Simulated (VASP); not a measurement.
# Si20H11Cl2 in VASP: notebook

Si20H11Cl2 is run at these levels: PBEsol; tasks: single point.

Everything below comes from runs of VASP 6.6.1. Logs are shortened: lines on timing, memory, paths and dates and some standing lists are left out, and cuts for length are marked.

### Step 1. The cell of the first run

The cell holds a slab with vacuum, 33 atoms: a = 7.679 Å, b = 7.679 Å, c = 18.554 Å, α = 90.00°, β = 90.00°, γ = 90.00°.

### Step 2. Single point, PBEsol, collinear spin, zero start

File INCAR:

```
PREC = Accurate
ENCUT = 520
EDIFF = 1E-7
ISMEAR = 0
SIGMA = 0.05
LREAL = Auto
LASPH = T
NELM = 150
ALGO = Normal
ISIF = 2
LWAVE = F
LCHARG = F
ISPIN = 2
MAGMOM = 0 0 0 0 0 0 0 0 0 0 0 0 0 0 0 0 0 0 0 0 0 0 0 0 0 0 0 0 0 0 0 0 0
LORBIT = 11
GGA = PS
NBANDS = 78
```

File KPOINTS:

```
regular mesh
0
Gamma
  1 1 1
```

File POSCAR:

```
Si20H11Cl2
1.0
    7.6791800000      0.0000000000      0.0000000000
    0.0000000000      7.6791800000      0.0000000000
    0.0000000000      0.0000000000     18.5543620000
H Si Cl
11 20 2
Direct
    0.4093920184      0.0000000000      0.0538956823
    0.0906079816      0.0000000000      0.0538956823
    0.9093920184      0.0000000000      0.0538956823
    0.5906079816      0.0000000000      0.0538956823
    0.4093920184      0.5000000000      0.0538956823
    0.0906079816      0.5000000000      0.0538956823
    0.9093920184      0.5000000000      0.0538956823
    0.5906079816      0.5000000000      0.0538956823
    0.7784669717      0.0241321339      0.4516949707
    0.2549757917      0.4721043132      0.4578004353
    0.7544698783      0.4695272151      0.4538947769
    0.2500000000      0.0000000000      0.1005423954
    0.7500000000      0.0000000000      0.1005423954
    0.2500000000      0.5000000000      0.1005423954
    0.7500000000      0.5000000000      0.1005423954
    0.2560597616      0.2504408023      0.1668163529
    0.7573514360      0.2522630020      0.1714348356
    0.2502911769      0.7500662831      0.1747133100
    0.7471832930      0.7499386653      0.1714837190
    0.0144972510      0.2560929683      0.2381223887
    0.5013074313      0.2566616488      0.2362347463
   -0.0048289010      0.7493369084      0.2430460287
    0.5018827531      0.7544198730      0.2471186021
   -0.0071118270      0.0064281603      0.3077294169
    0.5093693597      0.0186284213      0.3117405492
    0.0044381041      0.4997920351      0.3144678324
    0.5116753351      0.4949391732      0.3129941089
    0.2488511794      0.0151410697      0.3716424203
    0.7558770598      0.0964365987      0.3768556418
    0.2616617920      0.5228842142      0.3807563418
    0.7579279298      0.4067594457      0.3768621632
    0.3162151428      0.7969624361      0.4419748844
    0.1981375616      1.1599652567      0.4639064388
```

Potentials or basis: VASP PAW PBE potentials, release 64 (H, Si, Cl).

The run is started by

```sh
$ cat potpaw_PBE.64/H/POTCAR potpaw_PBE.64/Si/POTCAR potpaw_PBE.64/Cl/POTCAR > POTCAR
$ mpirun -np 1 vasp_gam > vasp.out
```

OUTCAR:

```text
PREC = Accurate
   ENCUT = 520
   EDIFF = 1E-7
   ISMEAR = 0
   LREAL = Auto
   LASPH = T
   NELM = 150
   ISIF = 2
   ISPIN = 2
   LORBIT = 11
   GGA = PS

 ion  position               nearest neighbor table
   1  0.409  0.000  0.054-  12 1.50
   2  0.091  0.000  0.054-  12 1.50
   3  0.909  0.000  0.054-  13 1.50
   4  0.591  0.000  0.054-  13 1.50
   5  0.409  0.500  0.054-  14 1.50
   6  0.091  0.500  0.054-  14 1.50
   7  0.909  0.500  0.054-  15 1.50
   8  0.591  0.500  0.054-  15 1.50
   9  0.778  0.024  0.452-  29 1.51
  10  0.255  0.472  0.458-  30 1.48
  11  0.754  0.470  0.454-  31 1.51
  12  0.250  0.000  0.101-   1 1.50   2 1.50  16 2.28  18 2.36
  13  0.750  0.000  0.101-   3 1.50   4 1.50  19 2.33  17 2.34
  14  0.250  0.500  0.101-   5 1.50   6 1.50  16 2.28  18 2.36
  15  0.750  0.500  0.101-   7 1.50   8 1.50  17 2.31  19 2.33
  16  0.256  0.250  0.167-  14 2.28  20 2.28  21 2.28  12 2.28
  17  0.757  0.252  0.171-  21 2.30  15 2.31  20 2.33  13 2.34
[... 12 lines left out ...]
  30  0.262  0.523  0.381-  10 1.48  27 2.30  26 2.33  32 2.43
  31  0.758  0.407  0.377-  11 1.51  26 2.33  27 2.33  29 2.38
  32  0.316  0.797  0.442-  28 2.19  30 2.43
  33  0.198  0.160  0.464-  28 2.08

  LATTYP: Found a simple tetragonal cell.
 ALAT       =     7.6791800000
 C/A-ratio  =     2.4161905308

  Lattice vectors:

 A1 = (   7.6791800000,   0.0000000000,   0.0000000000)
 A2 = (   0.0000000000,   7.6791800000,   0.0000000000)
 A3 = (   0.0000000000,   0.0000000000,  18.5543620000)

Analysis of symmetry for initial positions (statically):
=====================================================================
 Subroutine PRICEL returns:
 Original cell was already a primitive cell.

 Routine SETGRP: Setting up the symmetry group for a
 simple tetragonal supercell.

 Subroutine GETGRP returns: Found  1 space group operations
 (whereof  1 operations were pure point group operations)
 out of a pool of 16 trial point group operations.

The static configuration has the point symmetry C_1 .

Analysis of symmetry for dynamics (positions and initial velocities):
=====================================================================
 Subroutine PRICEL returns:
 Original cell was already a primitive cell.

 Routine SETGRP: Setting up the symmetry group for a
 simple tetragonal supercell.

 Subroutine GETGRP returns: Found  1 space group operations
 (whereof  1 operations were pure point group operations)
 out of a pool of 16 trial point group operations.

The dynamic configuration has the point symmetry C_1 .

Analysis of structural, dynamic, and magnetic symmetry:
=====================================================================
 Subroutine PRICEL returns:
 Original cell was already a primitive cell.

 Routine SETGRP: Setting up the symmetry group for a
 simple tetragonal supercell.

 Subroutine GETGRP returns: Found  1 space group operations
 (whereof  1 operations were pure point group operations)
 out of a pool of 16 trial point group operations.

The overall configuration has the point symmetry C_1 .

 Subroutine INISYM returns: Found  1 space group operations
 (whereof  1 operations are pure point group operations),
 and found     1 'primitive' translations

----------------------------------------------------------------------------------------

                                     Primitive cell

  volume of cell :    1094.1471

  direct lattice vectors                    reciprocal lattice vectors
     7.679180000  0.000000000  0.000000000     0.130222237  0.000000000  0.000000000
     0.000000000  7.679180000  0.000000000     0.000000000  0.130222237  0.000000000
     0.000000000  0.000000000 18.554362000     0.000000000  0.000000000  0.053895682

  length of vectors
     7.679180000  7.679180000 18.554362000     0.130222237  0.130222237  0.053895682

  position of ions in fractional coordinates (direct lattice)
     0.409392018  0.000000000  0.053895682
     0.090607982  0.000000000  0.053895682
[... 98 lines left out ...]
   number of dos      NEDOS =    301   number of ions     NIONS =     33
   total plane-waves  NPLWV = 504000
   dimension x,y,z NGX =    60 NGY =   60 NGZ =  140
   dimension x,y,z NGXF=   120 NGYF=  120 NGZF=  280
   ions per type =              11  20   2
   NGX,Y,Z   is equivalent  to a cutoff of  12.99, 12.99, 12.54 a.u.
   NGXF,Y,Z  is equivalent  to a cutoff of  25.98, 25.98, 25.09 a.u.
 SYSTEM =  unknown system
   PREC   = accura    normal or accurate (medium, high low for compatibility)
   ISTART =      0    job   : 0-new  1-cont  2-samecut
   ICHARG =      2    charge: 1-file 2-atom 10-const
   ISPIN  =      2    spin polarized calculation?
   LNONCOLLINEAR =      F non collinear calculations
   LSORBIT =      F    spin-orbit coupling
   LASPH  =      T    aspherical Exc in radial PAW
   ENCUT  =  520.0 eV  38.22 Ry    6.18 a.u.  14.28 14.28 34.50*2*pi/ulx,y,z
   NELM   =    150;   NELMIN=  2; NELMDL= -5     # of ELM steps
   EDIFF  = 0.1E-06   stopping-criterion for ELM
   LREAL  =      T    real-space projection
   EDIFFG = 0.1E-05   stopping-criterion for IOM
   NSW    =      0    number of steps for IOM
   IBRION =     -1    ionic relax: 0-MD 1-quasi-New 2-CG
   NFREE  =      0    steps in history (QN), initial steepest desc. (CG)
   ISIF   =      2    stress and relaxation
   ISYM   =      2    0-nonsym 1-usesym 2-fastsym
   POTIM  = 0.5000    time-step for ionic-motion
   TEBEG  =    0.0;   TEEND  =   0.0 temperature during run
   PSTRESS=    0.0 pullay stress
   NELECT =     105.0000    total number of electrons
   NUPDOWN=      -1.0000    fix difference up-down
   EMIN   =  10.00;   EMAX   =-10.00  energy-range for DOS
   EFERMI =   0.00;   METHOD = LEGACY
   ISMEAR =     0;   SIGMA  =   0.05  broadening in eV -4-tet -1-fermi 0-gaus
   EFERMI_NEDOS =   21; number of points for ismear=-14 and -15
   IALGO  =     38    algorithm
   IMIX   =      4    mixing-type and parameters
     AMIX     =   0.40;   BMIX     =  1.00
     AMIX_MAG =   1.60;   BMIX_MAG =  1.00
  volume/ion in A,a.u.               =      33.16       223.75
  Fermi-wavevector in a.u.,A,eV,Ry     =   0.749513  1.416375  7.643348  0.561770
  Thomas-Fermi vector in A             =   1.846050
   LORBIT       =     11    0 simple, 1 ext, 2 COOP (PROOUT), +10 PAW based schemes
   GGA     = PS    functional components
   LHFCALC =     F    Hartree Fock is set to
   AEXX    =    0.0000 exact exchange contribution
   IVDW    =     0    specifies the selected vdW correction
   LEPSILON=     F    determine dielectric tensor
   LRPA    =     F    only Hartree local field effects (RPA)
 spin polarized calculation
 Gauss-broadening in eV      SIGMA  =   0.05
  energy-cutoff  :      520.00
  volume of cell :     1094.15
 maximum number of plane-waves:     14707
 NGX is ok and might be reduce to    60
   NGX = 29   NGY = 29   NGZ = 69

 number of electron     105.0000001 magnetization      -0.0000079

 number of electron     105.0000001 magnetization       0.0000039

 Free energy of the ion-electron system (eV)
  ---------------------------------------------------
  ext. energy  EPLUGINS =         0.00000000
  ---------------------------------------------------
  free energy    TOTEN  =      -146.13196031 eV

  energy without entropy =     -146.10375083  energy(sigma->0) =     -146.11785557

 E-fermi :   0.3218     XC(G=0):  -4.8371

 val. band max:        0.3217818878   @ k =   0.0000   0.0000   0.0000
 cond. band min:       0.3217829687   @ k =   0.0000   0.0000   0.0000
 fundamental gap:      0.0000010810
 Fermi energy:         0.3217824283

 spin component 1

 k-point     1 :       0.0000    0.0000    0.0000
  band No.  band energies     occupation
      1     -17.6793      1.00000
      2     -16.7085      1.00000
      3     -11.9512      1.00000
      4     -10.6928      1.00000
      5     -10.4483      1.00000
      6     -10.1681      1.00000
[... 56 lines left out ...]
     63       2.0237      0.00000
     64       2.1673      0.00000
 Fermi energy:         0.3217824283

 spin component 2

 k-point     1 :       0.0000    0.0000    0.0000
  band No.  band energies     occupation
      1     -17.6793      1.00000
      2     -16.7085      1.00000
      3     -11.9512      1.00000
      4     -10.6928      1.00000
      5     -10.4483      1.00000
      6     -10.1681      1.00000
[... 56 lines left out ...]
     63       2.0238      0.00000
     64       2.1673      0.00000
 [bands above 64 left out]

------------------------ aborting loop because EDIFF is reached ----------------------------------------

  FORCE on cell =-STRESS in cart. coord.  units (eV):
  Direction    XX          YY          ZZ          XY          YZ          ZX
  --------------------------------------------------------------------------------------
  -------------------------------------------------------------------------------------
  Total       34.0227955     17.2197163     -2.6564539      0.5931899     -2.1647350     -1.8720552
  in kB       49.8201300     25.2151092     -3.8898885      0.8686176     -3.1698565     -2.7412807
  external PRESSURE =      23.7151169 kB  Pullay stress =       0.0000000 kB

 VOLUME and BASIS-vectors are now :
 -----------------------------------------------------------------------------
  energy-cutoff  :      520.00
  volume of cell :     1094.15
      direct lattice vectors                 reciprocal lattice vectors
     7.679180000  0.000000000  0.000000000     0.130222237  0.000000000  0.000000000
     0.000000000  7.679180000  0.000000000     0.000000000  0.130222237  0.000000000
     0.000000000  0.000000000 18.554362000     0.000000000  0.000000000  0.053895682

 POSITION                                       TOTAL-FORCE (eV/Angst)
 -----------------------------------------------------------------------------------
      3.14379      0.00000      1.00000        -0.810429     -0.115316      0.028713
      0.69580      0.00000      1.00000         0.779993     -0.064950      0.073152
      6.98338      0.00000      1.00000        -0.801513     -0.037574      0.041916
      4.53539      0.00000      1.00000         0.782252      0.098593      0.094592
      3.14379      3.83959      1.00000        -0.774732      0.131413      0.007195
      0.69580      3.83959      1.00000         0.754362      0.092398      0.069729
[... 25 lines left out ...]
      2.42827      6.12002      8.20056        -0.518407     -0.787021     -0.169273
      1.52153      1.22840      8.60749         0.242650      0.407290     -0.112597
 -----------------------------------------------------------------------------------
    total drift:                                0.008561      0.003369      0.017694

  FREE ENERGIE OF THE ION-ELECTRON SYSTEM (eV)
  ---------------------------------------------------
  free  energy   TOTEN  =      -146.1319603120 eV

  energy  without entropy=     -146.1037508328  energy(sigma->0) =     -146.11785557

 total charge

# of ion       s       p       d       tot
------------------------------------------
    1        0.564   0.018   0.000   0.582
    2        0.563   0.018   0.000   0.581
    3        0.564   0.018   0.000   0.582
    4        0.562   0.018   0.000   0.580
    5        0.564   0.018   0.000   0.582
    6        0.563   0.018   0.000   0.581
[... 25 lines left out ...]
   32        1.606   3.474   0.000   5.081
   33        1.602   3.500   0.000   5.102
--------------------------------------------------
tot         23.962  26.973   0.000  50.935

 magnetization (x)

# of ion       s       p       d       tot
------------------------------------------
    1       -0.000   0.000   0.000  -0.000
    2        0.000   0.000   0.000   0.000
    3       -0.000   0.000   0.000   0.000
    4        0.000   0.000   0.000   0.000
    5        0.000   0.000   0.000   0.000
    6        0.000   0.000   0.000   0.000
[... 25 lines left out ...]
   32        0.000   0.000   0.000   0.000
   33        0.000   0.000   0.000   0.000
--------------------------------------------------
tot          0.000   0.000   0.000   0.000
```

Run time: 6.3 min. Hardware: 1 thread of Intel Xeon 6975P-C (Granite Rapids), shared host; peak memory 1.4 GiB.

Results:

```
Free energy                                           : -146.1320 eV
Largest force                                         : 0.957 eV/Å
Net moment                                            : 0.00 μB per cell
Valence electrons inside the program's atomic spheres : H 0.58, 0.56, 0.57 (each value once); Si 1.77, 1.76, 1.73, 1.70, 1.72, 1.74, 1.71, 1.69, 1.62, 1.66 (each value once); Cl 5.08, 5.10
```

Forces in eV/Å, atoms in the order of the input:
```
H   -0.810 -0.115  0.029
H    0.780 -0.065  0.073
H   -0.802 -0.038  0.042
H    0.782  0.099  0.095
H   -0.775  0.131  0.007
H    0.754  0.092  0.070
H   -0.780  0.093  0.030
H    0.766 -0.077  0.042
H   -0.194  0.057  0.042
H    0.014 -0.124  0.130
H   -0.002 -0.020 -0.002
Si   0.066 -0.347 -0.024
Si   0.116 -0.114  0.162
Si   0.113  0.357 -0.089
Si  -0.011  0.233 -0.007
Si   0.024  0.009 -0.008
Si   0.048  0.020  0.013
Si  -0.007 -0.004  0.010
Si  -0.015 -0.013 -0.040
Si   0.046  0.031  0.044
Si   0.042  0.033 -0.016
Si  -0.031  0.003 -0.031
Si   0.029  0.065 -0.005
Si  -0.016 -0.045  0.017
Si   0.023  0.019 -0.111
Si   0.003  0.021  0.015
Si  -0.001  0.022  0.033
Si   0.019 -0.216 -0.066
Si   0.084  0.037 -0.098
Si   0.024  0.233 -0.071
Si  -0.012  0.004 -0.005
Cl  -0.518 -0.787 -0.169
Cl   0.243  0.407 -0.113
```

Levels at points of the mesh, in eV from the Fermi level:
Spin up:
| k point | band 50 | band 51 | band 52 | band 53 | band 54 | band 55 |
| --- | --- | --- | --- | --- | --- | --- |
| (0.00, 0.00, 0.00) | -1.59 | -1.53 | -1.23 | 0.00 | 0.31 | 0.47 |
Spin down:
```csv
k point,band 49,band 50,band 51,band 52,band 53,band 54,band 55,band 56
"(0.00, 0.00, 0.00)",-1.63,-1.59,-1.53,-1.23,0.00,0.31,0.47,0.93
```

Caveat: the k points lie up to 0.82 Å⁻¹ apart, too coarse for converged energies, forces and pressures; there is no dipole correction, which matters where the two faces differ; no moment was typed at the start, so none could form; the PAW data sets were made with another functional, which shifts forces and pressure a little.

(Part 1 of 2 ends here.)
